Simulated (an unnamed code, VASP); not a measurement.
# PtSe2 (1T PtSe2 monolayer) in two plane-wave programs, part 2 of 2

Wanted: the spread between two codes on one cell, functional and k mesh. Of the first pair: The structure shown is the start of the unnamed-code relaxation below; VASP solves that cell, so the two are compared at the walk's first step.

VASP 6.6.1 and the unnamed code.

So far. Step 4 (Comparison): The forces differ by 0.8 meV/Å r.m.s., which is 0.5 % of the r.m.s. force of 0.165 eV/Å (both taken over all components). Where the cell holds vacuum, a pressure given here is an average over it and none of the material. Step 5 (unnamed code: relaxation, PBE): This is the run of step 2 again, met here at its other cell.

## Step 7: Side by side

What differs besides the data sets and the points named for the pairs above, as far as they apply: the data sets hold 50 valence electrons in the unnamed code (on its default PAW (the set named soft_2) files) and 22 in VASP; the cutoff is 420 eV in the unnamed code and 500 eV in VASP; the unnamed code's pressure holds a Pulay correction, VASP's none. Total energies have different zeros and are not compared.

Both answers:

```tsv
quantity	unnamed code	VASP	difference
pressure (GPa)	-0.03	-0.05	+0.02
gap on the k mesh (eV)	1.664	1.655	+0.009
```

The largest component of a force difference here is 3 meV/Å. A gap on the mesh is an upper bound, since the band edges may lie between its points; neither run holds spin-orbit coupling, which can move the band edges of a compound of Pt. Where the cell holds vacuum, a pressure given here is an average over it and none of the material.

## Step 8: unnamed code: relaxation, PBE

This run makes the geometry at which the two programs are then compared.

The structure compared here is the end of the unnamed-code relaxation.

File input.yaml:

```yaml
crystal:
  lattice:
    - [3.7489485252, 0.0, 0.0]
    - [-1.8744742626, 3.2466846603, 0.0]
    - [0.0, 0.0, 15.95]
  atoms:
    - { symbol: Pt, position: [0.0, 0.0, 0.5] }
    - { symbol: Se, position: [0.3333333333, 0.6666666667, 0.5820614904] }
    - { symbol: Se, position: [0.6666666667, 0.3333333333, 0.4179385096] }
kpoints:
  mp_grid: { grid: [7, 7, 1] }
scf:
  occupations: { method: fermi_dirac, width: 0.05 }
  max_iter: 100
hamiltonian:
  xc: pbe
relax:
  adjacent_minimum: "off"
  f_tol: 0.01
  max_steps: 60
  cell: { fix: [c, alpha, beta] }
```

Started as:

```console
> dft run input.yaml --threads 4 --pin off --max-ram 10240MiB --backend cpu --events-out ev --progress --plain --runs-dir out
```

Numbers of over 12 decimals in the logs are rounded to 6 here.

Output:

```text
[...]
Crystal: 3 atoms, lattice volume = 194.138 Å³
Basis set: ecut = 420 eV, 3809 PW (Γ), exchange–correlation on 54×54×216 points (8 copies of the dense FFT grid, shifted against one another)
Bands: 30, of which v1, the nominal top of the filled ones, is band 25 counted from 1 (24 counted from 0)
Symmetry: 12 space group operations
[...]
k-points: 8 of 49
[...]
-0.000000      -0.000000       0.000187
  P = ⅓ Tr σ = -0.0002 GPa (-0.002 kbar)
--- Relaxed structure (3 steps of the walk, 3 accepted, 1 SCFs on fresh bases) ---
[...]
cell:  # Å, volume = 194.0204 Å³
    - [3.747814, 0.0, 0]
    - [-1.873907, 3.245702, 0]
    - [0, 0, 15.95]
  atoms:
    - { symbol: Pt, position: [0, 0, 0.5] }
    - { symbol: Se, position: [0.333333, 0.666667, 0.582012] }
    - { symbol: Se, position: [0.666667, 0.333333, 0.417988] }
[key lines of the parts left out:]
SCF converged after 6 iterations
Free energy (F): -23462.362896 eV
Fermi energy:    0.653807 eV
```

Elapsed: 2.4 s, on 4 threads of Arm Neoverse V2, shared host; peak memory 0.47 GiB.

## Step 9: VASP: single point, PBE, cell relaxed in part, pair 3

The same cell, functional, mesh and smearing now go to VASP, with its own data sets.

File INCAR:

```
SYSTEM = PtSe2
PREC = Accurate
ENCUT = 500
EDIFF = 1E-06
NELM = 120
ISMEAR = -1
SIGMA = 0.05
LREAL = .FALSE.
ALGO = Normal
GGA = PE
NBANDS = 17
LASPH = .TRUE.
LORBIT = 11
LWAVE = .FALSE.
LCHARG = .FALSE.
ISIF = 2
GGA_COMPAT = .FALSE.
EFERMI = MIDGAP
```

File POSCAR:

```
PtSe2
1.0
    3.7478142385      0.0000000000      0.0000000000
   -1.8739071192      3.2457023392      0.0000000000
    0.0000000000      0.0000000000     15.9500000000
Pt Se
1 2
Direct
    0.0000000000      0.0000000000      0.5000000000
    0.3333333333      0.6666666667      0.5820118736
    0.6666666667      0.3333333333      0.4179881264
```

File KPOINTS:

```
Automatic mesh
0
Gamma
7 7 1
0 0 0
```

PAW data sets: Pt and Se (PBE family, release 64).

Started as:

```console
> mpirun -np 1 vasp_std
```

Output:

```text
[... set-up lines as in an earlier step ...]
 entering main loop
       N       E                     dE             d eps       ncg     rms          rms(c)
DAV:   1     0.153229751863E+03    0.15323E+03   -0.78075E+03   272   0.957E+02
DAV:   2    -0.142698034458E+01   -0.15466E+03   -0.14627E+03   378   0.177E+02
DAV:   3    -0.148992368197E+02   -0.13472E+02   -0.13368E+02   323   0.624E+01
DAV:   4    -0.151468070216E+02   -0.24757E+00   -0.24719E+00   367   0.940E+00
[...]
DAV:  19    -0.142989672397E+02   -0.14205E-05   -0.23727E-08   296   0.104E-03    0.492E-04
DAV:  20    -0.142989696902E+02   -0.24505E-05   -0.88176E-08   267   0.113E-03    0.254E-04
DAV:  21    -0.142989697664E+02   -0.76199E-07   -0.22000E-09   293   0.243E-04
   1 F= -.14298970E+02 E0= -.14298970E+02  d E =-.147609E-06
```

Parts of OUTCAR (step 9):

```text
  Total       -0.0237622     -0.0237622     -0.0184248     -0.0000000      0.0000000     -0.0000000
  in kB       -0.1962231     -0.1962231     -0.1521482     -0.0000000      0.0000000     -0.0000000
  external PRESSURE =      -0.1815315 kB  Pullay stress =       0.0000000 kB

 POSITION                                       TOTAL-FORCE (eV/Angst)
 -----------------------------------------------------------------------------------
      0.00000      0.00000      7.97500         0.000000      0.000000      0.000000
     -0.00000      2.16380      9.28309        -0.000000     -0.000000     -0.002231
      1.87391      1.08190      6.66691         0.000000      0.000000      0.002231
 -----------------------------------------------------------------------------------
    total drift:                               -0.000000     -0.000000      0.000000

  FREE ENERGIE OF THE ION-ELECTRON SYSTEM (eV)
  ---------------------------------------------------
  free  energy   TOTEN  =       -14.2989697664 eV

  energy  without entropy=      -14.2989696188  energy(sigma->0) =      -14.29896969

[... 3 further parts left out ...]
[key lines of the parts left out:]
E-fermi :  -1.4769
```

## Step 10: Side by side

What differs besides the data sets and the points named for the pairs above, as far as they apply: the data sets hold 50 valence electrons in the unnamed code (on its default PAW (the set named soft_2) files) and 22 in VASP. Total energies have different zeros and are not compared.

Compared:

```tsv
quantity	unnamed code	VASP	difference
pressure (GPa)	0.00	-0.02	+0.02
gap on the k mesh (eV)	1.536	1.525	+0.011
```

The largest component of a force difference here is 2 meV/Å. A gap on the mesh is an upper bound, since the band edges may lie between its points; neither run holds spin-orbit coupling, which can move the band edges of a compound of Pt. Where the cell holds vacuum, a pressure given here is an average over it and none of the material.

## Step 11: Summary of results

| Item | Value |
| --- | --- |
| r.m.s. force difference (single point, PBE, start cell, pair 1) | 0.77 meV/Å |
| difference in gap on the k mesh (single point, PBE, cell relaxed in part, pair 2) | 0.0086 eV |
| difference in gap on the k mesh (single point, PBE, cell relaxed in part, pair 3) | 0.011 eV |

In words: The difference in gap on the k mesh is 0.011 eV (single point, PBE, cell relaxed in part, pair 3), within the 0.08 eV picked in this series as the mark of a large difference. The data sets hold unlike numbers of valence electrons (50 in the unnamed code and 22 in VASP), so part of the differences may come from the potentials. 1 further pair of this series is not shown here. How closely two codes agree says nothing of how well the functional describes the real material.

[Lines on the potential files, build, host, timing and source positions are cut from VASP's logs without a mark.]

[Logs are printed without paths, hosts, clocks, repeated set-up lines and the standing remarks that a program may print on its own settings, such as how far it seeks lower states.]

[Hosts, paths, dates, database ids (printed as entryN), source tags and the programs' standing remarks are cut or masked in the printed files.]

[VASP runs that did not converge can be left out without a line of their own.]
